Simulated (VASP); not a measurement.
```
MgB2
1.0
    1.50337    -2.74033     0.00000
    1.50337     2.74033     0.00000
    0.00000     0.00000     3.51437
Mg B
1 2
Direct
  0.00000   0.00000   0.00000
  0.33333   0.66667   0.50000
  0.69689   0.36355   0.50000
```

The base run (VASP): PBE GGA, plane waves, VASP's PBE PAW potentials (set 64). Numerical set-up: 520 eV cut-off, 10×10×8 Γ-centred mesh, first-order Methfessel-Paxton smearing of 0.10 eV, potentials Mg B.

The base run took about 20 core-seconds. Costs are core time on shared hosts, one run each; read them as rough ratios.

Pressures at a finite cut-off hold a Pulay part. With the base potentials, going from 520 to 800 eV moves the pressure from 0.05 to 0.08 GPa; for the other potentials only one cut-off each was run.

```json
[
 {"setting": "base run", "cost over the base run": "reference", "electronic steps": "11", "bands": "8", "pressure (GPa)": "0.05"},
 {"setting": "POTCAR Mg B_s (PBE.64 set)", "cost over the base run": "within a factor of 2", "electronic steps": "11", "bands": "8", "pressure (GPa)": "0.12"},
 {"setting": "POTCAR Mg_pv B (PBE.64 set)", "cost over the base run": "within a factor of 2", "electronic steps": "12", "bands": "11", "pressure (GPa)": "0.30"},
 {"setting": "ENCUT = 800", "cost over the base run": "within a factor of 2", "electronic steps": "11", "bands": "8", "pressure (GPa)": "0.08"},
 {"setting": "ENCUT = 800, POTCAR Mg B_h (PBE.64 set)", "cost over the base run": "within a factor of 2", "electronic steps": "12", "bands": "8", "pressure (GPa)": "-0.21"},
 {"setting": "ENCUT = 800, POTCAR Mg_sv B (PBE.64 set)", "cost over the base run": "about 3 times", "electronic steps": "13", "bands": "12", "pressure (GPa)": "0.09"}
]
```

Left out are runs that failed, have no time on record or changed the cell.

The compound is MgB2 in the AlB2 type structure. The cell was not relaxed at this level, it is distorted from the ideal structure.
